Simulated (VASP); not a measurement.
OSZICAR of a VASP run on GaP (zinc blende):

File OSZICAR:
```
       N       E                     dE             d eps       ncg     rms          rms(c)
DAV:   1     0.802199234103E+02    0.80220E+02   -0.92859E+03   754   0.188E+03
DAV:   2    -0.245062089272E+01   -0.82671E+02   -0.80263E+02   819   0.331E+02
DAV:   3    -0.862586730099E+01   -0.61752E+01   -0.61483E+01   929   0.758E+01
DAV:   4    -0.873964044228E+01   -0.11377E+00   -0.11372E+00   888   0.115E+01
DAV:   5    -0.874313192093E+01   -0.34915E-02   -0.34913E-02   988   0.164E+00    0.421E+00
DAV:   6    -0.853152209509E+01    0.21161E+00   -0.44776E-01  1118   0.112E+01    0.278E+00
DAV:   7    -0.851815103360E+01    0.13371E-01   -0.97537E-02   939   0.218E+00    0.111E+00
DAV:   8    -0.852137020764E+01   -0.32192E-02   -0.14520E-02   879   0.168E+00    0.129E-01
DAV:   9    -0.852227767822E+01   -0.90747E-03   -0.19388E-03   950   0.683E-01    0.121E-01
DAV:  10    -0.852243475288E+01   -0.15707E-03   -0.17817E-04   917   0.133E-01    0.689E-02
DAV:  11    -0.852262606656E+01   -0.19131E-03   -0.40732E-04   814   0.174E-01    0.124E-02
DAV:  12    -0.852262497040E+01    0.10962E-05   -0.97125E-06   932   0.432E-02    0.375E-03
DAV:  13    -0.852262615222E+01   -0.11818E-05   -0.36628E-06   870   0.175E-02    0.403E-03
DAV:  14    -0.852262628088E+01   -0.12867E-06   -0.31051E-07   868   0.434E-03    0.265E-03
DAV:  15    -0.852262625488E+01    0.26001E-07   -0.21438E-08   542   0.149E-03
   1 F= -.85226263E+01 E0= -.85226263E+01  d E =-.114506E-15
```

Problem. Which electronic solver shows in the log?

Solution. It is blocked Davidson (ALGO = Normal, or the opening steps of other solvers). The INCAR had ALGO = Normal.

Problem. Can the final energy be trusted as converged?

Solution. The calculation finished and met its thresholds. It stopped with EDIFF = 1E-7, NELM = 100 (revPBE GGA, plane waves, VASP's PBE PAW potentials (set 64)).

The compound is GaP in the zinc blende structure. This cell is one point of a volume scan, at 1.06 of the reference volume.
